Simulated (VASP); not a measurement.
All values below come from r2SCAN meta-GGA, VASP's PBE PAW potentials (set 64) (plane waves; VASP).

The input files of a VASP run:

**POSCAR**
```
KF
2.72850
  0.0000000000   1.0000000000   1.0000000000
  1.0000000000   0.0000000000   1.0000000000
  1.0000000000   1.0000000000   0.0000000000
K F
1 1
direct
  0.0000000000   0.0000000000   0.0000000000
  0.5000000000   0.5000000000   0.5000000000
```

### INCAR
```
! general
SYSTEM  = KF
PREC    = Accurate
ENCUT   = 520
LREAL   = .FALSE.
LASPH   = .TRUE.

! electronic loop
EDIFF   = 1E-6
NELM    = 100
ALGO    = Normal
LMIXTAU = .TRUE.

! smearing
ISMEAR  = 0
SIGMA   = 0.05

! functional
METAGGA = R2SCAN

! ions
ISIF    = 2

! output
LWAVE   = .FALSE.
LCHARG  = .FALSE.
```

KPOINTS:
```
Regular mesh
0
G
 8 8 8
0 0 0
```

POTCAR, in this order: K_sv F (PBE.64 set). Program: vasp_std.

The resulting files:

### OUTCAR
```
 ion  position               nearest neighbor table
   1  0.000  0.000  0.000-   2 2.73   2 2.73   2 2.73   2 2.73   2 2.73   2 2.73
   2  0.500  0.500  0.500-   1 2.73   1 2.73   1 2.73   1 2.73   1 2.73   1 2.73
  LATTYP: Found a face centered cubic cell.
 ALAT       =     5.4570000000
 Subroutine PRICEL returns:
 Original cell was already a primitive cell.
 Subroutine GETGRP returns: Found 48 space group operations
The static configuration has the point symmetry O_h .
The dynamic configuration has the point symmetry O_h .
 Subroutine INISYM returns: Found 48 space group operations
 Subroutine IBZKPT returns following result:
 Found     29 irreducible k-points:

 Following reciprocal coordinates:
            Coordinates               Weight
  0.000000  0.000000  0.000000      1.000000
  0.125000  0.000000  0.000000      8.000000
  0.250000  0.000000  0.000000      8.000000
  0.375000  0.000000  0.000000      8.000000
  0.500000  0.000000  0.000000      4.000000
  0.125000  0.125000  0.000000      6.000000
  0.250000  0.125000  0.000000     24.000000
  0.375000  0.125000  0.000000     24.000000
  0.500000  0.125000  0.000000     24.000000
 -0.375000  0.125000  0.000000     24.000000
 -0.250000  0.125000  0.000000     24.000000
 -0.125000  0.125000  0.000000     12.000000
  0.250000  0.250000  0.000000      6.000000
  0.375000  0.250000  0.000000     24.000000
  0.500000  0.250000  0.000000     24.000000
 -0.375000  0.250000  0.000000     24.000000
 -0.250000  0.250000  0.000000     12.000000
  0.375000  0.375000  0.000000      6.000000
  0.500000  0.375000  0.000000     24.000000
 -0.375000  0.375000  0.000000     12.000000
  0.500000  0.500000  0.000000      3.000000
  0.375000  0.250000  0.125000     24.000000
  0.500000  0.250000  0.125000     48.000000
 -0.375000  0.250000  0.125000     24.000000
  0.500000  0.375000  0.125000     24.000000
 -0.375000  0.375000  0.125000     48.000000
 -0.250000  0.375000  0.125000     24.000000
 -0.375000  0.500000  0.125000     12.000000
 -0.250000  0.500000  0.250000      6.000000
   k-points           NKPTS =     29   k-points in BZ     NKDIM =     29   number of bands    NBANDS=     12
   number of dos      NEDOS =    301   number of ions     NIONS =      2
   total plane-waves  NPLWV =  27000
   dimension x,y,z NGX =    30 NGY =   30 NGZ =   30
   dimension x,y,z NGXF=    60 NGYF=   60 NGZF=   60
   ions per type =               1   1
   PREC   = accura    normal or accurate (medium, high low for compatibility)
   ISTART =      0    job   : 0-new  1-cont  2-samecut
   ICHARG =      2    charge: 1-file 2-atom 10-const
   ISPIN  =      1    spin polarized calculation?
   LNONCOLLINEAR =      F non collinear calculations
   LSORBIT =      F    spin-orbit coupling
   INIWAV =      1    electr: 0-lowe 1-rand  2-diag
   ENCUT  =  520.0 eV  38.22 Ry    6.18 a.u.   7.17  7.17  7.17*2*pi/ulx,y,z
   NELM   =    100;   NELMIN=  2; NELMDL= -5     # of ELM steps
   EDIFF  = 0.1E-05   stopping-criterion for ELM
   LREAL  =      F    real-space projection
   NLSPLINE    = F    spline interpolate recip. space projectors
   LMAXMIX     =    2 max onsite mixed and CHGCAR
   VOSKOWN=      0    Vosko Wilk Nusair interpolation
   EDIFFG = 0.1E-04   stopping-criterion for IOM
   NSW    =      0    number of steps for IOM
   NBLOCK =      1;   KBLOCK =      1    inner block; outer block
   IBRION =     -1    ionic relax: 0-MD 1-quasi-New 2-CG
   NFREE  =      0    steps in history (QN), initial steepest desc. (CG)
   ISIF   =      2    stress and relaxation
   ISYM   =      2    0-nonsym 1-usesym 2-fastsym
   TEIN   =    0.0    initial temperature
   TEBEG  =    0.0;   TEEND  =   0.0 temperature during run
   SMASS  =  -3.00    Nose mass-parameter (am)
...
```

### OSZICAR
```
       N       E                     dE             d eps       ncg     rms          rms(c)
DAV:   1     0.103649561023E+03    0.10365E+03   -0.85059E+03   696   0.131E+03
DAV:   2    -0.160089845783E+02   -0.11966E+03   -0.10957E+03   904   0.335E+02
DAV:   3    -0.207036146615E+02   -0.46946E+01   -0.46729E+01   916   0.612E+01
DAV:   4    -0.208633918691E+02   -0.15978E+00   -0.15965E+00  1056   0.913E+00
DAV:   5    -0.208650546388E+02   -0.16628E-02   -0.16627E-02   884   0.116E+00    0.586E+00
DAV:   6    -0.155026893947E+02    0.53624E+01   -0.28171E+00   920   0.187E+01    0.210E+00
DAV:   7    -0.148384273356E+02    0.66426E+00   -0.71490E-01  1116   0.108E+01    0.165E+00
DAV:   8    -0.162819393017E+02   -0.14435E+01   -0.56627E-01  1020   0.928E+00    0.798E-01
DAV:   9    -0.145684033901E+02    0.17135E+01   -0.28977E-01   704   0.591E+00    0.577E-01
DAV:  10    -0.149581192442E+02   -0.38972E+00   -0.23226E-01   720   0.549E+00    0.201E-01
DAV:  11    -0.150369353474E+02   -0.78816E-01   -0.10361E-02  1136   0.119E+00    0.258E-01
DAV:  12    -0.150169094170E+02    0.20026E-01   -0.31875E-04   812   0.262E-01    0.257E-01
DAV:  13    -0.149520037223E+02    0.64906E-01   -0.29934E-02   700   0.257E+00    0.252E-01
DAV:  14    -0.149510947202E+02    0.90900E-03   -0.76316E-04   800   0.381E-01    0.216E-01
DAV:  15    -0.149513026582E+02   -0.20794E-03   -0.13440E-04   812   0.146E-01    0.215E-01
DAV:  16    -0.149528301215E+02   -0.15275E-02   -0.16097E-03   712   0.516E-01    0.134E-01
DAV:  17    -0.149531504642E+02   -0.32034E-03   -0.77827E-05   944   0.115E-01    0.110E-01
DAV:  18    -0.149531180656E+02    0.32399E-04   -0.71310E-05   828   0.883E-02    0.710E-02
DAV:  19    -0.149531211632E+02   -0.30976E-05   -0.57887E-05   728   0.964E-02    0.427E-02
DAV:  20    -0.149531644246E+02   -0.43261E-04   -0.28694E-05   716   0.546E-02    0.316E-02
DAV:  21    -0.149531761484E+02   -0.11724E-04   -0.11841E-05   876   0.399E-02    0.977E-03
DAV:  22    -0.149531801734E+02   -0.40250E-05   -0.21026E-06   784   0.142E-02    0.273E-03
DAV:  23    -0.149531808606E+02   -0.68725E-06   -0.26425E-07   524   0.727E-03
   1 F= -.14953181E+02 E0= -.14953181E+02  d E =-.612093E-12
```

### OUTCAR
```
------------------------ aborting loop because EDIFF is reached ----------------------------------------
  FORCE on cell =-STRESS in cart. coord.  units (eV):
  Direction    XX          YY          ZZ          XY          YZ          ZX
  --------------------------------------------------------------------------------------
  Total       -0.5897903     -0.5897903     -0.5897903      0.0000000      0.0000000     -0.0000000
  in kB      -23.2598185    -23.2598185    -23.2598185      0.0000000      0.0000000     -0.0000000
  external PRESSURE =     -23.2598185 kB  Pullay stress =       0.0000000 kB
  volume of cell :       40.63
      direct lattice vectors                 reciprocal lattice vectors
     0.000000000  2.728500000  2.728500000    -0.183250870  0.183250870  0.183250870
     2.728500000  0.000000000  2.728500000     0.183250870 -0.183250870  0.183250870
     2.728500000  2.728500000  0.000000000     0.183250870  0.183250870 -0.183250870
  FREE ENERGIE OF THE ION-ELECTRON SYSTEM (eV)
  ---------------------------------------------------
  free  energy   TOTEN  =       -14.9531808606 eV

  energy  without entropy=      -14.9531808606  energy(sigma->0) =      -14.95318086
```
(Selected blocks of OUTCAR.)

### OUTCAR
```
 val. band max:       -3.5000975930   @ k =   0.0000   0.0000   0.0000

 cond. band min:       3.0069807209   @ k =   0.0000   0.0000   0.0000


 Fermi energy:        -3.2789556209

 k-point     1 :       0.0000    0.0000    0.0000
  band No.  band energies     occupation
      1     -30.8090      2.00000
      2     -23.2580      2.00000
      3     -13.3352      2.00000
      4     -13.3352      2.00000
      5     -13.3352      2.00000
      6      -3.5001      2.00000
      7      -3.5001      2.00000
      8      -3.5001      2.00000
      9       3.0070      0.00000
     10       7.7771      0.00000
     11       7.7771      0.00000
     12       7.7771      0.00000

 k-point     2 :       0.1250    0.0000    0.0000
  band No.  band energies     occupation
      1     -30.7989      2.00000
      2     -23.2667      2.00000
      3     -13.3705      2.00000
      4     -13.3399      2.00000
      5     -13.3399      2.00000
      6      -3.6207      2.00000
      7      -3.5435      2.00000
      8      -3.5435      2.00000
      9       3.4156      0.00000
     10       7.4780      0.00000
     11       7.9799      0.00000
     12       7.9799      0.00000

 k-point     3 :       0.2500    0.0000    0.0000
  band No.  band energies     occupation
      1     -30.7743      2.00000
      2     -23.2874      2.00000
      3     -13.4551      2.00000
      4     -13.3512      2.00000
      5     -13.3512      2.00000
      6      -3.8806      2.00000
      7      -3.6465      2.00000
      8      -3.6465      2.00000
      9       4.4508      0.00000
     10       7.0474      0.00000
     11       8.4826      0.00000
     12       8.4826      0.00000

 k-point     4 :       0.3750    0.0000    0.0000
  band No.  band energies     occupation
      1     -30.7495      2.00000
      2     -23.3083      2.00000
      3     -13.5388      2.00000
      4     -13.3623      2.00000
      5     -13.3623      2.00000
      6      -4.1085      2.00000
...
```

The compound is KF in the rock salt structure. The cell was not relaxed at this level. The run is one of a series of settings (GGA removed, LMIXTAU = .TRUE., METAGGA = R2SCAN against the base run), some of them coarse on purpose.
